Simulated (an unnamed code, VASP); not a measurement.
# Cross-check of Si (diamond-structure Si, size series) between VASP and the unnamed code

Aim: how closely do two programs agree when they are given the same cell, functional and k mesh? Of the first pair: The structure shown is the start of the unnamed-code relaxation below; VASP solves that cell, so the two are compared at the walk's first step.

Calculated with the unnamed code; plane waves, with VASP 6.6.1 beside it; PBE.

### 1. The structure

The cell holds 64 atoms: 64 Si. Cell: a = 10.862 Å, b = 10.862 Å, c = 10.862 Å, α = 90.0°, β = 90.0°, γ = 90.0°. It derives from Si (diamond-structure), repeated 2×2×2. As first built, before any earlier steps moved the atoms or strained the cell (in the runner's words): diamond-structure Si (a = 5.431 A), 2 x 2 x 2 conventional cells; every coordinate displaced by a Gaussian of 0.05 A.

### 2. The unnamed code: relaxation, PBE

The unnamed code runs on its PAW soft_1 files.

The two programs are compared at the cell with which this relaxation starts, whose forces are those of its first step.

Input file input.yaml:

```yaml
crystal:
  lattice:
    - [10.862, 0.0, 0.0]
    - [0.0, 10.862, 0.0]
    - [0.0, 0.0, 10.862]
  atoms:
    - { symbol: Si, position: [0.995326276015312, 0.9999384951626087, 0.9927659040473297] }
    - { symbol: Si, position: [0.1269569095987103, 0.12428707433240224, 0.12640399469874214] }
    - { symbol: Si, position: [0.9932220827011775, 0.24960910585308113, 0.25256703461944247] }
    - { symbol: Si, position: [0.125200172655621, 0.3675836432327468, 0.38280744177086395] }
    - { symbol: Si, position: [0.2477002714277833, 0.004559426927738707, 0.24686395054731822] }
    - { symbol: Si, position: [0.3809473383273363, 0.12813177981806081, 0.37957850962607953] }
    - { symbol: Si, position: [0.25605592854756243, 0.2527387080102274, 0.9990966349119382] }
    - { symbol: Si, position: [0.37749021956186457, 0.370473371098338, 0.12686512698368899] }
    - { symbol: Si, position: [0.003505545809193345, 0.0010607267503693852, 0.4977301648451592] }
    - { symbol: Si, position: [0.12867818216713278, 0.12696727555571655, 0.6236103869221955] }
    - { symbol: Si, position: [0.9967900772817746, 0.24262477901419713, 0.7531649663402732] }
    - { symbol: Si, position: [0.12210202985145374, 0.37757519144417606, 0.8752636519451333] }
    - { symbol: Si, position: [0.24760740334904313, 0.001891264305471968, 0.759618076105144] }
    - { symbol: Si, position: [0.38551025444220305, 0.12171251490260179, 0.8719370402133344] }
    - { symbol: Si, position: [0.25531317431670114, 0.2540752876036278, 0.4969487861163505] }
    - { symbol: Si, position: [0.3762586023034744, 0.3750484244219873, 0.6235046110231246] }
    - { symbol: Si, position: [0.005018053437828545, 0.5097146996431405, 0.998677545701776] }
    - { symbol: Si, position: [0.13126882854322733, 0.6295443724398191, 0.1264302341767557] }
    - { symbol: Si, position: [0.000629368345759699, 0.7464818822474689, 0.25163510772833036] }
    - { symbol: Si, position: [0.11337169887256067, 0.8662148349975305, 0.37426744818161534] }
    - { symbol: Si, position: [0.247190992719012, 0.4918707563493749, 0.24650976531694072] }
    - { symbol: Si, position: [0.3730766809781459, 0.6235599895715243, 0.37532243097750045] }
    - { symbol: Si, position: [0.24598692287997784, 0.7497125579104156, 0.0010937999186628545] }
    - { symbol: Si, position: [0.37258536034276374, 0.87856265179258, 0.12787628300279444] }
    - { symbol: Si, position: [0.0007193978951019452, 0.49733790152881985, 0.4966661025033049] }
    - { symbol: Si, position: [0.12114874005817067, 0.6272693841347338, 0.6293929062871073] }
    - { symbol: Si, position: [0.9995891175447407, 0.7512133755552496, 0.7556272148890231] }
    - { symbol: Si, position: [0.12694845108394234, 0.8766571303419848, 0.8744549734987351] }
    - { symbol: Si, position: [0.2505990557567243, 0.5052350318598708, 0.7577449822101736] }
    - { symbol: Si, position: [0.3788011201978047, 0.6235731091029122, 0.8720088328673244] }
    - { symbol: Si, position: [0.24988511699931892, 0.7499150627147464, 0.512640379331439] }
    - { symbol: Si, position: [0.37838095367097724, 0.8732978736044987, 0.6282986344766762] }
    - { symbol: Si, position: [0.4957892051204162, 0.0009792462447046448, 0.003967952754447887] }
    - { symbol: Si, position: [0.6217968805303443, 0.11742602855027291, 0.1165315756535703] }
    - { symbol: Si, position: [0.49159918978527856, 0.24374607622160768, 0.26093109904889616] }
    - { symbol: Si, position: [0.6297429014966316, 0.3743362678521797, 0.3830925948712404] }
    - { symbol: Si, position: [0.7526482327228114, 0.0004896054834117543, 0.23864353966620683] }
    - { symbol: Si, position: [0.8804353160501215, 0.12661221440441203, 0.3695525506608505] }
    - { symbol: Si, position: [0.7491501268767826, 0.24711868722708585, 0.9983387742124119] }
    - { symbol: Si, position: [0.8740464873014033, 0.371834461406771, 0.12809048699911055] }
    - { symbol: Si, position: [0.49352485527459683, 0.9997378775633702, 0.5004542534046705] }
    - { symbol: Si, position: [0.6294271043833972, 0.11661533098727407, 0.6293463035867501] }
    - { symbol: Si, position: [0.5027999444525764, 0.24749137167072313, 0.752641058839094] }
    - { symbol: Si, position: [0.6220283559802214, 0.38161844802062844, 0.8727133726045632] }
    - { symbol: Si, position: [0.7486612285175546, 0.9985974010282921, 0.7563803383601864] }
    - { symbol: Si, position: [0.8683349565262103, 0.1274899818861268, 0.8697096072382774] }
    - { symbol: Si, position: [0.7526201512445493, 0.2435192038200017, 0.5045711957561152] }
    - { symbol: Si, position: [0.8706905215557088, 0.3796456078692742, 0.6261081546132378] }
    - { symbol: Si, position: [0.5073197374912991, 0.5017156883543705, 0.996043346074376] }
    - { symbol: Si, position: [0.6254382847504842, 0.6276105863889868, 0.1240011582629453] }
    - { symbol: Si, position: [0.5052225412614262, 0.7442015357328968, 0.2500177635799385] }
    - { symbol: Si, position: [0.6232356832862826, 0.8759595635011195, 0.37281768513652613] }
    - { symbol: Si, position: [0.7535131434406864, 0.49579622443697985, 0.2522467027736133] }
    - { symbol: Si, position: [0.8730708735081755, 0.6298114580200125, 0.3700209183217061] }
    - { symbol: Si, position: [0.757031231171802, 0.7517988520809635, 0.9934288987760227] }
    - { symbol: Si, position: [0.8872616627037377, 0.8777339346083639, 0.12319404673491748] }
    - { symbol: Si, position: [0.49936898370076466, 0.4977279853359089, 0.49796749075405317] }
    - { symbol: Si, position: [0.628901604984981, 0.6254221363707753, 0.620843249509267] }
    - { symbol: Si, position: [0.5011520195517171, 0.7578871522816061, 0.7518966528012508] }
    - { symbol: Si, position: [0.6182996975143444, 0.8690977261281163, 0.8759147798082206] }
    - { symbol: Si, position: [0.748565361116711, 0.4977703980686552, 0.7605824645827562] }
    - { symbol: Si, position: [0.8715121609970151, 0.6214307124004441, 0.8762152185267439] }
    - { symbol: Si, position: [0.7435515476893491, 0.7537332733895824, 0.5040056906616008] }
    - { symbol: Si, position: [0.8711108975755151, 0.8754254899868048, 0.6192530975536034] }
kpoints:
  mp_grid:
    grid: [1, 1, 1]
hamiltonian:
  xc: pbe
  pseudopotentials:
    kind: paw
    xc_functional: pbe
    paw:
      folder: "./paw"
scf:
  occupations:
    method: fixed
relax:
  f_tol: 0.05
  max_steps: 150
  cell: {}
output:
  forces: true
```

On the command line:

```
python relax_and_compare.py
```

This run, without the script's others, took 9.8 s on 4 threads of Intel Xeon 6975P-C (Granite Rapids), shared host.

### 3. VASP: single point, PBE, start cell, pair 1

The same cell, functional and mesh now go to VASP, with its own data sets.

Lines of VASP's logs that name or quote its potential files are left out.

Input file INCAR:

```
SYSTEM = Si
PREC = Accurate
ENCUT = 400
EDIFF = 1E-06
NELM = 120
ISMEAR = 0
SIGMA = 0.01
LREAL = Auto
ALGO = Normal
GGA = PE
NBANDS = 176
LORBIT = 11
LWAVE = .FALSE.
LCHARG = .FALSE.
ISIF = 2
LASPH = .TRUE.
GGA_COMPAT = .FALSE.
EFERMI = MIDGAP
NCORE = 2
```

Input file POSCAR:

```
Si
1.0
   10.8620000000      0.0000000000      0.0000000000
    0.0000000000     10.8620000000      0.0000000000
    0.0000000000      0.0000000000     10.8620000000
Si
64
Direct
    0.9953231449      0.9999355551      0.9927637636
    0.1269563616      0.1242865034      0.1264039772
    0.9932240840      0.2496133309      0.2525685877
    0.1251979378      0.3675842386      0.3828116369
    0.2476983981      0.0045571718      0.2468606150
    0.3809427361      0.1281347818      0.3795801878
    0.2560578162      0.2527343031      0.9990977720
    0.3774903333      0.3704750506      0.1268642976
    0.0035076413      0.0010587369      0.4977260173
    0.1286779599      0.1269655680      0.6236144356
    0.9967869637      0.2426256675      0.7531670042
    0.1221045848      0.3775731909      0.8752623826
    0.2476063340      0.0018873136      0.7596206960
    0.3855091143      0.1217087093      0.8719388695
    0.2553120972      0.2540784386      0.4969526791
    0.3762566746      0.3750506352      0.6235039588
    0.0050174922      0.5097127601      0.9986742773
    0.1312649604      0.6295433622      0.1264315964
    0.0006260357      0.7464831523      0.2516387406
    0.1133677039      0.8662124839      0.3742680906
    0.2471920457      0.4918707420      0.2465107715
    0.3730804640      0.6235591972      0.3753268275
    0.2459860063      0.7497146014      0.0010955625
    0.3725833180      0.8785582766      0.1278770024
    0.0007180998      0.4973393482      0.4966672804
    0.1211471184      0.6272693795      0.6293960597
    0.9995857117      0.7512152458      0.7556251151
    0.1269471552      0.8766525502      0.8744522187
    0.2505984165      0.5052384460      0.7577425888
    0.3787976432      0.6235776100      0.8720125207
    0.2498895231      0.7499171423      0.5126403977
    0.3783833548      0.8733014178      0.6283004971
    0.4957926717      0.0009758792      0.0039679617
    0.6218007733      0.1174277297      0.1165347082
    0.4916037562      0.2437488492      0.2609280059
    0.6297459031      0.3743325354      0.3830970355
    0.7526514454      0.0004879396      0.2386392929
    0.8804363837      0.1266157245      0.3695544099
    0.7491530105      0.2471183944      0.9983428466
    0.8740471368      0.3718375990      0.1280887498
    0.4935278954      0.9997422206      0.5004511140
    0.6294236789      0.1166175658      0.6293500276
    0.5027987479      0.2474958571      0.7526422390
    0.6220309335      0.3816148039      0.8727122077
    0.7486650709      0.9986006260      0.7563800405
    0.8683391641      0.1274903333      0.8697109188
    0.7526238262      0.2435186890      0.5045755846
    0.8706867980      0.3796446327      0.6261093721
    0.5073190941      0.5017123918      0.9960412447
    0.6254373044      0.6276100166      0.1240011048
    0.5052200331      0.7441999632      0.2500184128
    0.6232369729      0.8759620696      0.3728134782
    0.7535168477      0.4957926717      0.2522463635
    0.8730712576      0.6298103480      0.3700239367
    0.7570336955      0.7517952495      0.9934266249
    0.8872583318      0.8777296999      0.1231909409
    0.4993647579      0.4977260173      0.4979653839
    0.6288989136      0.6254188915      0.6208433069
    0.5011508010      0.7578898914      0.7518965200
    0.6183023384      0.8690940895      0.8759160376
    0.7485638004      0.4977720493      0.7605781624
    0.8715153747      0.6214325170      0.8762106426
    0.7435555146      0.7537378015      0.5040047873
    0.8711102928      0.8754280980      0.6192505984
```

Input file KPOINTS:

```
Automatic mesh
0
Gamma
1 1 1
0 0 0
```

PAW data sets: Si (PBE family, release 64).

On the command line:

```
mpirun -np 8 vasp_gam
```

The log of the run:

```text
[banner, memory and clock lines left out]
running    8 mpi-ranks, on    1 nodes
[...]
LDA part: xc-table for (Slater+PW92), standard interpolation
 POSCAR, INCAR and KPOINTS ok, starting setup
[...]
entering main loop
       N       E                     dE             d eps       ncg     rms          rms(c)
DAV:   1     0.111594277118E+04    0.11159E+04   -0.94842E+04   352   0.104E+03
DAV:   2    -0.201404579095E+03   -0.13173E+04   -0.12231E+04   480   0.192E+02
DAV:   3    -0.340246983277E+03   -0.13884E+03   -0.13451E+03   440   0.559E+01
DAV:   4    -0.343930447746E+03   -0.36835E+01   -0.36599E+01   416   0.115E+01
[...]
DAV:  13    -0.337150222023E+03   -0.39713E-05   -0.18193E-05   416   0.900E-03    0.804E-03
DAV:  14    -0.337150224481E+03   -0.24576E-05   -0.51451E-06   392   0.385E-03    0.624E-03
DAV:  15    -0.337150225235E+03   -0.75426E-06   -0.14341E-06   240   0.251E-03
   1 F= -.33715023E+03 E0= -.33715023E+03  d E =0.000000E+00
```

Hardware: 8 MPI ranks of AMD EPYC 7R43 (Zen 3), shared host.

OUTCAR, selected parts (step 3):

```text
  Total       26.7779811     27.2840547     26.2095743      6.2590501     -2.4973697     -0.6450439
  in kB       33.4779624     34.1106581     32.7673375      7.8250950     -3.1222237     -0.8064370
  external PRESSURE =      33.4519860 kB  Pullay stress =       0.0000000 kB

 POSITION                                       TOTAL-FORCE (eV/Angst)
 -----------------------------------------------------------------------------------
     10.81120     10.86130     10.78340         0.967548      0.842251      0.210668
      1.37900      1.35000      1.37300        -0.796605      0.739515     -0.955952
     10.78840      2.71130      2.74340         1.713227      0.294694     -0.588815
      1.35990      3.99270      4.15810        -0.523916      0.640168     -1.426518
      2.69050      0.04950      2.68140         0.086374     -0.821741      1.481267
      4.13780      1.39180      4.12300        -2.073087     -1.314283      0.214332
      2.78130      2.74520     10.85220        -0.456133     -0.579950     -0.326596
      4.10030      4.02410      1.37800         0.472121      0.495479     -0.201854
      0.03810      0.01150      5.40630        -0.497716     -0.049468      0.071610
      1.39770      1.37910      6.77370         0.047143     -0.176252      0.242452
     10.82710      2.63540      8.18090         0.470928      1.432053     -0.996962
      1.32630      4.10120      9.50710         0.350172     -0.493102      0.207610
      2.68950      0.02050      8.25100         0.860050      0.080343     -1.456473
      4.18740      1.32200      9.47100        -1.341730      0.549592      0.715215
[...]
-----------------------------------------------------------------------------------
    total drift:                                0.000976     -0.012123     -0.000826

  FREE ENERGIE OF THE ION-ELECTRON SYSTEM (eV)
  ---------------------------------------------------
  free  energy   TOTEN  =      -337.1502252352 eV

  energy  without entropy=     -337.1502252352  energy(sigma->0) =     -337.15022524

[... 2 further parts left out ...]
```

The run ends at a pressure of 3.35 GPa, with forces up to 3.3 eV/Å.

### 4. Differences

Known differences besides the potentials themselves: fixed occupations in the unnamed code, narrow Gaussian smearing in VASP; the unnamed code takes its cutoff from its data sets, VASP runs at 400 eV. Total energies have different zeros and are not compared.

Forces on 7 of the 64 atoms, those with the largest forces and the largest differences (eV/Å; atoms numbered as in POSCAR):

```csv
atom,"unnamed code x, y, z","VASP x, y, z"
Si6,"-2.079, -1.319, 0.219","-2.073, -1.314, 0.214"
Si20,"2.142, 1.094, 0.752","2.139, 1.095, 0.751"
Si34,"0.225, 1.363, 1.308","0.224, 1.358, 1.305"
Si35,"2.493, 1.303, -1.782","2.486, 1.299, -1.776"
Si59,"-0.068, -1.918, -0.934","-0.067, -1.914, -0.930"
Si60,"1.068, 1.302, 1.012","1.067, 1.300, 1.008"
Si61,"0.141, 0.650, -1.913","0.141, 0.649, -1.909"
```

The forces differ by 2.0 meV/Å r.m.s., which is 0.2 % of the r.m.s. force of 0.807 eV/Å (both taken over all components).

### 5. The unnamed code: relaxation, PBE

This run makes the geometry at which the two programs are then compared. The cell compared in this pair holds 1320.56 Å³, against 1281.53 Å³ for the pair before.

The structure compared here is the end of the unnamed-code relaxation.

This is the run of step 2 again, met here at its other cell.

(Part 1 of 2 ends here.)

[Lines on the potential files, build, host, timing and source positions are cut from VASP's logs without a mark.]

[Logs are printed without paths, hosts, clocks, repeated set-up lines and the standing remarks that a program may print on its own settings, such as how far it seeks lower states.]

[Hosts, paths, dates, database ids (printed as entryN), source tags and the programs' standing remarks are cut or masked in the printed files.]

[VASP runs that did not converge can be left out without a line of their own.]
